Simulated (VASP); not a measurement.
```yaml
crystal:
  lattice:
    - [1.86000, -3.22161, 0.00000]
    - [1.86000, 3.22161, 0.00000]
    - [0.00000, 0.00000, 5.70000]
  atoms:
    - { symbol: Mn, position: [0.00000, 0.00000, 0.50000], spin: 3.6 }
    - { symbol: Mn, position: [0.00000, 0.00000, 0.00000], spin: 3.6 }
    - { symbol: As, position: [0.33333, 0.66667, 0.25000] }
    - { symbol: As, position: [0.66667, 0.33333, 0.75000] }
```

All values below come from PBE GGA, VASP's PBE PAW potentials (set 64) (plane waves; VASP 6.6.1). Run with 400 eV cut-off, 11×11×6 Γ-centred mesh, first-order Methfessel-Paxton smearing of 0.10 eV, potentials Mn_pv As.

Gaps are read on the run's mesh, which can miss a band edge. The moments were started parallel, and other spin orders were not tried in this run.

Estimate the cell moment, energy per atom (σ→0), pressure, band gap (on the k-mesh) with the smallest direct gap where there is one.

```json
{
  "band gap (on the k-mesh)": "none (metal, semimetal or under 0.01 eV)",
  "cell_moment": "6.38 μB",
  "energy per atom (σ→0)": "-7052 meV/atom",
  "pressure": "-3.95 GPa"
}
```

Give the moment on each site (PAW-sphere projection).

| site | moment (μB) |
|---|---|
| Mn1 | 3.25 |
| Mn2 | 3.25 |
| As3 | -0.12 |
| As4 | -0.12 |

The compound is MnAs in the NiAs type structure. The cell was not relaxed at this level. The run is one of a series of settings (KPOINTS 11×11×6 Γ-centred mesh against the base run), some of them coarse on purpose.
